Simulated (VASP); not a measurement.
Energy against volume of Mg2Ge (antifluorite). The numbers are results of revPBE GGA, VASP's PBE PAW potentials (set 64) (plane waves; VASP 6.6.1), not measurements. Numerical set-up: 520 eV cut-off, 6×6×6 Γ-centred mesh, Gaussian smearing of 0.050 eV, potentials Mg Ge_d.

```tsv
V (Å³/atom)	E (eV/atom)
21.104	-2.56345
21.777	-2.57407
22.451	-2.57752
23.124	-2.57483
```

### Question
Fit these four points and predict the energy of the run at 23.798 Å³/atom.

### Answer
A cubic in V^(−2/3), the third-order Birch-Murnaghan form, passes through the four points with V0 = 22.47 Å³/atom and B0 = 48 GPa, and gives -2.5669 eV/atom there. The run gave -2.5669 eV/atom, -0.0 meV/atom from the fit; all five points give B0 = 48 GPa.

The compound is Mg2Ge in the antifluorite structure. It was relaxed first.
